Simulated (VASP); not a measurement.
A convergence study with VASP on K (bcc): one setting is varied, all else stays as given below, so the limit is that of these other settings. Each run relaxes cell and ions; the cell shown is the tightest run's result. The basis is that of the starting cell, so low cut-offs carry a Pulay error, which here makes the relaxed cell too small.

```xyz
1
Lattice="-2.6440 2.6440 2.6440 2.6440 -2.6440 2.6440 2.6440 2.6440 -2.6440" Properties=species:S:1:pos:R:3 pbc="T T T"
K      0.0000     0.0000     0.0000
```

Method: PBE GGA, VASP's PBE PAW potentials (set 64) (plane waves; VASP 6.6.1). The tightest run used: 700 eV cut-off, 8×8×8 Γ-centred mesh, first-order Methfessel-Paxton smearing of 0.10 eV, potentials K_sv.

The reference is ENCUT = 700, which took about 2 core-minutes. The timings are rough (shared machines, no repeats); factors under 2 mean little.

Problem. Of the settings ENCUT = 150; ENCUT = 200; ENCUT = 250; ENCUT = 300; ENCUT = 350; ENCUT = 600; ENCUT = 650; ENCUT = 700, which is the lowest that keeps the difference from the reference in relaxed volume (Å³/atom) within 0.1 from there on, and what does it cost?

Solution. ENCUT = 600; its cost over the reference is within a factor of 2. No setting between 350 and 600 is listed, so a cut-off in that gap may already be enough.
```csv
setting,absolute difference in relaxed volume (Å³/atom),cost over the reference
ENCUT = 150,22.031,about 1/5
ENCUT = 200,6.844,about 1/4
ENCUT = 250,1.995,about 1/6
ENCUT = 300,2.540,about 1/3
ENCUT = 350,1.029,about 1/3
ENCUT = 600,0.033,within a factor of 2
ENCUT = 650,0.015,within a factor of 2
ENCUT = 700,0.000,reference
```

Left out are rungs that failed or repeat a setting and relaxations that didn't move; long series are thinned to 24 rows.

The compound is K in the bcc structure.
